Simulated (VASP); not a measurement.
Data:

```yaml
crystal:
  lattice:
    - [1.23317, 0.71197, 3.35936]
    - [-1.23317, 0.71197, 3.35936]
    - [0.00000, -1.42394, 3.35936]
  atoms:
    - { symbol: C, position: [0.16665, 0.16665, 0.16665] }
    - { symbol: C, position: [0.83335, 0.83335, 0.83335] }
```

Calculation: PBE GGA with D3 dispersion (Becke-Johnson damping), VASP's PBE PAW potentials (set 64) (plane waves; VASP 6.6.1). Settings: 520 eV cut-off, Gaussian smearing of 0.050 eV, potentials C.

**Question.** Give the energies of bands 2 to 5 at the high-symmetry points, in eV from the valence-band maximum.

**Answer.** 
| band | Γ | T | H2 | L | S0 | F |
|---|---|---|---|---|---|---|
| 2 | -6.49 | -8.44 | -11.91 | -13.20 | -12.33 | -13.11 |
| 3 | -2.95 | -2.96 | -10.18 | -6.30 | -10.38 | -6.36 |
| 4 | -2.95 | -2.96 | -1.35 | -1.93 | -0.67 | -2.65 |
| 5 | 4.33 | 8.36 | 1.29 | 2.07 | 0.67 | 1.37 |

The gap is direct, 0.22 eV, from the valence maximum at Γ-S0 at 0.91 to the conduction minimum at Γ-S0 at 0.91.

The structure comes from a measured C entry (R-3m) of the Crystallography Open Database, whose conditions weren't checked. It was relaxed first.
